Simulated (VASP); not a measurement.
# KTaGa3 (Pm-3m) in VASP: a series of runs

Aim: see how the results for KTaGa3 move with the level of theory and the settings. Levels: PBE, revPBE. Tasks: single point.

Everything below comes from runs of VASP 6.6.1. Logs are shortened: lines on timing, memory, paths and dates and some standing lists are left out, and cuts for length are marked.

## Step 1: Starting point

Symmetry: Pm-3m, No. 221, cubic system. The conventional cell has a = 4.485 Å, b = 4.485 Å, c = 4.485 Å, α = 90.00°, β = 90.00°, γ = 90.00°. K (site symmetry m-3m) is surrounded by 12 Ga at 3.17 Å. Ta (site symmetry m-3m) has 6 Ga at 2.24 Å as nearest neighbours. Around Ga (site symmetry 4/mmm) lie 2 Ta at 2.24 Å.

The cell was built by a generator and needn't be a form met in nature.

## Step 2: Single point, PBE

The input, INCAR:

```
SYSTEM = KTaGa3
PREC = Accurate
ENCUT = 520
EDIFF = 1E-7
ISMEAR = 0
SIGMA = 0.018
LREAL = .False.
LASPH = .True.
NELM = 80
ALGO = Normal
ISIF = 2
LWAVE = .False.
LCHARG = .False.
GGA = PE
NBANDS = 38
```

The input, KPOINTS:

```
Automatic mesh
0
Gamma
  4 4 4
  0 0 0
```

The input, POSCAR:

```
KTaGa3
1.0
    4.4846800000      0.0000000000      0.0000000000
    0.0000000000      4.4846800000      0.0000000000
    0.0000000000      0.0000000000      4.4846800000
K Ta Ga
1 1 3
Direct
    0.0000000000      0.0000000000      0.0000000000
    0.5000000000      0.5000000000      0.5000000000
    0.5000000000      0.5000000000      0.0000000000
    0.0000000000      0.5000000000      0.5000000000
    0.5000000000      0.0000000000      0.5000000000
```

Potentials or basis: VASP PAW PBE potentials, release 64 (K_sv, Ta_pv, Ga_d).

On the command line:

```
$ cat potpaw_PBE.64/K_sv/POTCAR potpaw_PBE.64/Ta_pv/POTCAR potpaw_PBE.64/Ga_d/POTCAR > POTCAR
$ mpirun -np 1 vasp_std > vasp.out
```

OUTCAR:

```text
SYSTEM = KTaGa3
   PREC = Accurate
   ENCUT = 520
   EDIFF = 1E-7
   ISMEAR = 0
   LREAL = .False.
   LASPH = .True.
   NELM = 80
   ISIF = 2
   GGA = PE

 ion  position               nearest neighbor table
   1  0.000  0.000  0.000-   3 3.17   4 3.17   5 3.17   4 3.17   5 3.17   3 3.17   4 3.17   4 3.17
                             3 3.17   5 3.17   5 3.17   3 3.17
   2  0.500  0.500  0.500-   3 2.24   4 2.24   5 2.24   3 2.24   5 2.24   4 2.24
   3  0.500  0.500  0.000-   2 2.24   2 2.24   1 3.17   1 3.17   1 3.17   1 3.17
   4  0.000  0.500  0.500-   2 2.24   2 2.24   1 3.17   1 3.17   1 3.17   1 3.17
   5  0.500  0.000  0.500-   2 2.24   2 2.24   1 3.17   1 3.17   1 3.17   1 3.17

  LATTYP: Found a simple cubic cell.
 ALAT       =     4.4846800000

  Lattice vectors:

 A1 = (   4.4846800000,   0.0000000000,   0.0000000000)
 A2 = (   0.0000000000,   4.4846800000,   0.0000000000)
 A3 = (   0.0000000000,   0.0000000000,   4.4846800000)

Analysis of symmetry for initial positions (statically):
=====================================================================
 Subroutine PRICEL returns:
 Original cell was already a primitive cell.

 Routine SETGRP: Setting up the symmetry group for a
 simple cubic supercell.

 Subroutine GETGRP returns: Found 48 space group operations
 (whereof 48 operations were pure point group operations)
 out of a pool of 48 trial point group operations.

The static configuration has the point symmetry O_h .

Analysis of symmetry for dynamics (positions and initial velocities):
=====================================================================
 Subroutine PRICEL returns:
 Original cell was already a primitive cell.

 Routine SETGRP: Setting up the symmetry group for a
 simple cubic supercell.

 Subroutine GETGRP returns: Found 48 space group operations
 (whereof 48 operations were pure point group operations)
 out of a pool of 48 trial point group operations.

The dynamic configuration has the point symmetry O_h .

 Subroutine INISYM returns: Found 48 space group operations
 (whereof 48 operations are pure point group operations),
 and found     1 'primitive' translations

----------------------------------------------------------------------------------------

                                     Primitive cell

  volume of cell :      90.1975

[... 78 lines left out ...]
   NELM   =     80;   NELMIN=  2; NELMDL= -5     # of ELM steps
   EDIFF  = 0.1E-06   stopping-criterion for ELM
   LREAL  =      F    real-space projection
   EDIFFG = 0.1E-05   stopping-criterion for IOM
   NSW    =      0    number of steps for IOM
   IBRION =     -1    ionic relax: 0-MD 1-quasi-New 2-CG
   NFREE  =      0    steps in history (QN), initial steepest desc. (CG)
   ISIF   =      2    stress and relaxation
   ISYM   =      2    0-nonsym 1-usesym 2-fastsym
   POTIM  = 0.5000    time-step for ionic-motion
   TEBEG  =    0.0;   TEEND  =   0.0 temperature during run
   PSTRESS=    0.0 pullay stress
   NELECT =      59.0000    total number of electrons
   NUPDOWN=      -1.0000    fix difference up-down
   EMIN   =  10.00;   EMAX   =-10.00  energy-range for DOS
   EFERMI =   0.00;   METHOD = LEGACY
   ISMEAR =     0;   SIGMA  =   0.02  broadening in eV -4-tet -1-fermi 0-gaus
   EFERMI_NEDOS =   21; number of points for ismear=-14 and -15
   IALGO  =     38    algorithm
   IMIX   =      4    mixing-type and parameters
     AMIX     =   0.40;   BMIX     =  1.00
     AMIX_MAG =   1.60;   BMIX_MAG =  1.00
  volume/ion in A,a.u.               =      18.04       121.74
  Fermi-wavevector in a.u.,A,eV,Ry     =   1.421109  2.685507 27.477655  2.019551
  Thomas-Fermi vector in A             =   2.541953
   LORBIT       =      0    0 simple, 1 ext, 2 COOP (PROOUT), +10 PAW based schemes
   GGA     = PE    functional components
   LHFCALC =     F    Hartree Fock is set to
   AEXX    =    0.0000 exact exchange contribution
   IVDW    =     0    specifies the selected vdW correction
   LEPSILON=     F    determine dielectric tensor
   LRPA    =     F    only Hartree local field effects (RPA)
 non-spin polarized calculation
 Gauss-broadening in eV      SIGMA  =   0.02
  energy-cutoff  :      520.00
  volume of cell :       90.20
 maximum number of plane-waves:      2469
 NGX is ok and might be reduce to    36
   NGX = 17   NGY = 17   NGZ = 17

 number of electron      58.9999983 magnetization

 Free energy of the ion-electron system (eV)
  ---------------------------------------------------
  ext. energy  EPLUGINS =         0.00000000
  ---------------------------------------------------
  free energy    TOTEN  =       -15.63512227 eV

  energy without entropy =      -15.63420053  energy(sigma->0) =      -15.63466140

 E-fermi :   4.6751     XC(G=0): -11.0627

 val. band max:        4.6561257140   @ k =   0.2500   0.2500   0.2500
 cond. band min:       4.7065761641   @ k =   0.5000   0.2500   0.2500
 fundamental gap:      0.0504504501
 Fermi energy:         4.6751422867

 k-point     1 :       0.0000    0.0000    0.0000
  band No.  band energies     occupation
      1     -28.2784      2.00000
      2     -28.2784      2.00000
      3     -28.2784      2.00000
      4     -24.9107      2.00000
      5     -10.0628      2.00000
      6     -10.0628      2.00000
[... 399 lines left out ...]
     37      13.0638      0.00000
     38      13.0986      0.00000

------------------------ aborting loop because EDIFF is reached ----------------------------------------

  FORCE on cell =-STRESS in cart. coord.  units (eV):
  Direction    XX          YY          ZZ          XY          YZ          ZX
  --------------------------------------------------------------------------------------
  -------------------------------------------------------------------------------------
  Total       25.4021597     25.4021597     25.4021597     -0.0000000      0.0000000      0.0000000
  in kB      451.2184461    451.2184461    451.2184461     -0.0000000      0.0000000      0.0000000
  external PRESSURE =     451.2184461 kB  Pullay stress =       0.0000000 kB

 VOLUME and BASIS-vectors are now :
 -----------------------------------------------------------------------------
  energy-cutoff  :      520.00
  volume of cell :       90.20
      direct lattice vectors                 reciprocal lattice vectors
     4.484680000  0.000000000  0.000000000     0.222981350  0.000000000  0.000000000
     0.000000000  4.484680000  0.000000000     0.000000000  0.222981350  0.000000000
     0.000000000  0.000000000  4.484680000     0.000000000  0.000000000  0.222981350

 POSITION                                       TOTAL-FORCE (eV/Angst)
 -----------------------------------------------------------------------------------
      0.00000      0.00000      0.00000         0.000000      0.000000      0.000000
      2.24234      2.24234      2.24234         0.000000      0.000000      0.000000
      2.24234      2.24234      0.00000         0.000000      0.000000      0.000000
      0.00000      2.24234      2.24234         0.000000      0.000000      0.000000
      2.24234      0.00000      2.24234         0.000000      0.000000      0.000000
 -----------------------------------------------------------------------------------
    total drift:                                0.000000      0.000000      0.000000

  FREE ENERGIE OF THE ION-ELECTRON SYSTEM (eV)
  ---------------------------------------------------
  free  energy   TOTEN  =       -15.6351222650 eV

  energy  without entropy=      -15.6342005314  energy(sigma->0) =      -15.63466140
```

OSZICAR:

```text
N       E                     dE             d eps       ncg     rms          rms(c)
DAV:   1     0.595406289471E+03    0.59541E+03   -0.28701E+04   780   0.263E+03
DAV:   2     0.614189832897E+02   -0.53399E+03   -0.51658E+03   776   0.629E+02
DAV:   3    -0.122942929767E+02   -0.73713E+02   -0.70778E+02   886   0.180E+02
DAV:   4    -0.163768123709E+02   -0.40825E+01   -0.40435E+01  1082   0.412E+01
DAV:   5    -0.165720505462E+02   -0.19524E+00   -0.19499E+00  1156   0.666E+00    0.216E+01
DAV:   6    -0.157861102275E+02    0.78594E+00   -0.26937E+00   968   0.986E+00    0.154E+01
DAV:   7    -0.156573981931E+02    0.12871E+00   -0.41397E-01   848   0.404E+00    0.563E+00
DAV:   8    -0.156344952394E+02    0.22903E-01   -0.96090E-02  1096   0.190E+00    0.574E-01
DAV:   9    -0.156359264735E+02   -0.14312E-02   -0.28018E-02   956   0.979E-01    0.319E-01
DAV:  10    -0.156350595639E+02    0.86691E-03   -0.47260E-03   968   0.346E-01    0.781E-02
DAV:  11    -0.156351197097E+02   -0.60146E-04   -0.32386E-04  1006   0.116E-01    0.427E-02
DAV:  12    -0.156351229451E+02   -0.32354E-05   -0.63797E-05  1108   0.460E-02    0.729E-03
DAV:  13    -0.156351226579E+02    0.28715E-06   -0.34909E-06   994   0.109E-02    0.503E-03
DAV:  14    -0.156351220586E+02    0.59937E-06   -0.99859E-07   820   0.473E-03    0.196E-03
DAV:  15    -0.156351222173E+02   -0.15876E-06   -0.57034E-08   554   0.178E-03    0.673E-04
DAV:  16    -0.156351222650E+02   -0.47687E-07   -0.24054E-08   488   0.849E-04
   1 F= -.15635122E+02 E0= -.15634661E+02  d E =-.921734E-03
```

It took 27 s on 1 thread of Intel Xeon 6975P-C (Granite Rapids), shared host; peak memory 0.21 GiB.

What came out:

* Free energy: -15.6351 eV
* Pressure: 45.1 GPa
* Band gap on the k mesh: none (metal or under the smearing width)

Levels at points of the mesh, in eV from the Fermi level:
| k point | band 27 | band 28 | band 29 | band 30 | band 31 | band 32 | band 33 | band 34 |
| --- | --- | --- | --- | --- | --- | --- | --- | --- |
| (0.00, 0.00, 0.00) | -0.32 | -0.32 | 0.98 | 0.98 | 0.98 | 4.06 | 4.06 | 4.06 |
| (0.50, 0.00, 0.00) | -0.92 | -0.92 | 0.14 | 0.14 | 0.98 | 1.14 | 2.94 | 6.33 |
| (0.50, 0.50, 0.00) | -2.14 | -1.18 | -1.18 | -1.15 | 2.83 | 2.96 | 2.96 | 4.35 |
| (0.50, 0.50, 0.50) | -2.93 | -2.93 | -2.93 | -1.13 | -1.13 | 4.78 | 5.20 | 5.20 |

Caveat: the pressure on the cell as given is tens of GPa.

## Step 3: Single point, revPBE

The input, INCAR:

```
SYSTEM = KTaGa3
ALGO = Normal ; EDIFF = 1E-7
ENCUT = 520 ; GGA = RE
ISIF = 2 ; ISMEAR = 0
LASPH = .TRUE. ; LCHARG = .TRUE.
LELF = .TRUE. ; LREAL = .FALSE.
LVHAR = .TRUE. ; LWAVE = .FALSE.
NBANDS = 38 ; NELM = 80
PREC = Accurate ; SIGMA = 0.018
```

The input, KPOINTS:

```
Automatic mesh
0
Gamma
  4 4 4
  0.5 0.5 0.5
```

POSCAR is that of step 2.

Potentials or basis: VASP PAW PBE potentials, release 64 (K_sv, Ta_pv, Ga_d).

On the command line:

```
$ cat potpaw_PBE.64/K_sv/POTCAR potpaw_PBE.64/Ta_pv/POTCAR potpaw_PBE.64/Ga_d/POTCAR > POTCAR
$ mpirun -np 1 vasp_std > vasp.out
```

Run time: 14 s. Hardware: 1 thread of Intel Xeon 6975P-C (Granite Rapids), shared host; peak memory 0.2 GiB.

The run converged. Its results:

```yaml
Free_energy: -14.2146 eV
Pressure: 47.6 GPa
Band_gap_on_the_k_mesh: none (metal or under the smearing width)
```

Levels at points of the mesh, in eV from the Fermi level:
```
           k point  band 25  band 26  band 27  band 28  band 29  band 30  band 31  band 32  band 33  band 34
(0.12, 0.12, 0.12)    -4.69    -1.03    -0.16    -0.16     0.75     0.75     1.55     3.74     3.74     4.75
```

Caveat: the pressure on the cell as given is tens of GPa; the PAW data sets were made with another functional, which shifts forces and pressure a little.

## Step 4: Single point, PBE, non-collinear spin, zero start, spin-orbit coupling

The input, INCAR:

```
SYSTEM = KTaGa3
PREC = Accurate
ENCUT = 520
EDIFF = 1E-6
ISMEAR = 0
SIGMA = 0.018
LREAL = .False.
LASPH = .True.
NELM = 150
ALGO = Normal
ISIF = 2
LWAVE = .False.
LCHARG = .False.
MAGMOM = 0 0 0 0 0 0 0 0 0 0 0 0 0 0 0
LORBIT = 11
LSORBIT = .True.
GGA_COMPAT = .False.
LORBMOM = .True.
LMAXMIX = 4
GGA = PE
NBANDS = 74
```

The input, KPOINTS:

```
regular mesh
0
Gamma
  4 4 4
  0 0 0
```

POSCAR is that of step 3.

On the command line:

```
$ cat potpaw_PBE.64/K_sv/POTCAR potpaw_PBE.64/Ta_pv/POTCAR potpaw_PBE.64/Ga_d/POTCAR > POTCAR
$ mpirun -np 1 vasp_ncl > vasp.out
```

Run time: 2.2 min. Hardware: 1 thread of Intel Xeon 6975P-C (Granite Rapids), shared host; peak memory 0.44 GiB.

It converged, with:

- Free energy: -16.4362 eV
- Pressure: 44.7 GPa
- Net moment: 0.00 μB per cell
- Valence electrons inside the program's atomic spheres: K 7.66; Ta 9.86; Ga 11.99

Moments on the atoms (μB; x, y, z):
```
K   0.00 0.00 0.00
Ta  0.00 0.00 0.00
Ga  0.00 0.00 0.00
Ga  0.00 0.00 0.00
Ga  0.00 0.00 0.00
```

Caveat: the pressure on the cell as given is tens of GPa.

## Step 5: Overview

```csv
level,spin,k mesh,gap on the mesh (eV),pressure (GPa)
PBE,off,4 × 4 × 4,none,45.1
revPBE,off,"4 × 4 × 4, shifted",none,47.6
PBE,"non-collinear, zero start, SOC",4 × 4 × 4,-,44.7
```

Alike in all rows: task single point; potentials or basis VASP PAW PBE potentials, release 64 (K_sv, Ta_pv, Ga_d); cell as given; cutoff (eV) 520; smearing gaussian 0.018 eV.

The pressure there spans 44.7 GPa (PBE) to 47.6 GPa (revPBE); a positive pressure means that this level wants a larger cell, a negative one a smaller.

Caveats: the pressure on the cell as given is tens of GPa; the PAW data sets were made with another functional, which shifts forces and pressure a little (some runs).

Total energies depend on the potentials used, so only differences within one code and one set of settings carry meaning.
